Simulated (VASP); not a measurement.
**VASP 6.6.1 run: AgF**

INCAR

```
ISIF = 2
NSW = 0
ISMEAR = -1
LWAVE = .FALSE.
NELM = 120
LASPH = .TRUE.
EDIFF = 1E-7
ENCUT = 520
SIGMA = 0.02
LCHARG = .FALSE.
METAGGA = M06L
PREC = Accurate
LREAL = .FALSE.
NBANDS = 16
IBRION = -1
```

KPOINTS

```
KPOINTS created by Atomic Simulation Environment
0
Gamma
8 8 8
0 0 0
```

POSCAR

```
Ag F
 1.0000000000000000
     0.0000000000000000    2.6741814775999999    2.7276651071000000
     2.6741814775999999    0.0000000000000000    2.7276651071000000
     2.6741814775999999    2.6741814775999999    0.0000000000000000
 Ag  F
   1   1
Cartesian
  0.0000000000000000  0.0000000000000000  0.0000000000000000
  1.3370907388000000  1.3370907388000000  1.3638325535500002
```

The recommended PBE PAW datasets give the neutral cell 18 valence electrons.

Command

```
mpirun -np 1 vasp_std
```

**Question.** Predict the outcome of this run.

**Answer.** It didn't converge.

OSZICAR

```
N       E                     dE             d eps       ncg     rms          rms(c)
DAV:   1    -0.414485504919E+11   -0.41449E+11   -0.37446E+11  2904   0.191E+09
DAV:   2    -0.537510367962E+11   -0.12302E+11   -0.10964E+11  2624   0.129E+10
DAV:   3    -0.539397488772E+11   -0.18871E+09   -0.18389E+09  2104   0.190E+09
DAV:   4    -0.539465028317E+11   -0.67540E+07   -0.67287E+07  2792   0.337E+08
DAV:   5    -0.539465929061E+11   -0.90074E+05   -0.87478E+05  2152   0.334E+07    0.151E+02
DAV:   6     0.130899534586E+03    0.53947E+11   -0.66314E+04  3776   0.115E+03    0.103E+03
DAV:   7    -0.180004554522E+05   -0.18131E+05   -0.17360E+05  3744   0.717E+02    0.132E+02
DAV:   8    -0.112267588850E+03    0.17888E+05   -0.50115E+04  3296   0.140E+03    0.805E+02
DAV:   9    -0.668784018195E+05   -0.66766E+05   -0.63294E+05  2904   0.203E+03    0.148E+02
DAV:  10    -0.270205990927E+03    0.66608E+05   -0.48362E+04  3304   0.141E+03    0.735E+02
...
DAV: 112    -0.369171393542E+01   -0.50250E+03   -0.47883E+03  2640   0.461E+02    0.285E+02
DAV: 113    -0.275486860996E+05   -0.27545E+05   -0.26538E+05  3576   0.471E+02    0.318E+02
DAV: 114     0.535784860434E+03    0.28084E+05   -0.34638E+04  2400   0.147E+03    0.610E+02
DAV: 115    -0.560246027866E+02   -0.59181E+03   -0.53808E+03  2688   0.481E+02    0.284E+02
DAV: 116    -0.224584716131E+05   -0.22402E+05   -0.20793E+05  3744   0.445E+02    0.308E+02
DAV: 117     0.496127316253E+03    0.22955E+05   -0.35550E+04  2744   0.148E+03    0.599E+02
DAV: 118    -0.340738529163E+02   -0.53020E+03   -0.50363E+03  2520   0.515E+02    0.287E+02
DAV: 119    -0.254509615957E+05   -0.25417E+05   -0.24088E+05  3536   0.465E+02    0.315E+02
DAV: 120     0.496009379418E+03    0.25947E+05   -0.33818E+04  2744   0.150E+03
   1 F= 0.49600938E+03 E0= 0.49600987E+03  d E =-.976758E-03
```

Standard output (part)

```
POSCAR found type information on POSCAR AgF
 POSCAR found :  2 types and       2 ions
 LDA part: xc-table for (None), standard interpolation
 POSCAR, INCAR and KPOINTS ok, starting setup
 WAVECAR not read
 entering main loop
|     The electronic self-consistency was not achieved in the given           |
|     number of steps (NELM). The forces and other quantities evaluated       |
|     might not be reliable so examine the results carefully. If you find     |
|     spurious results, we suggest increasing NELM, if you were close to      |
|     convergence or switching to a different ALGO or adjusting the           |
|     density mixing parameters otherwise.                                    |
```

Run time: the VASP run behind this (2 atoms in its input) lasted 14 min of wall time on one MPI rank of Intel Xeon Platinum 8488C. The host was shared with other jobs, which can slow a run.
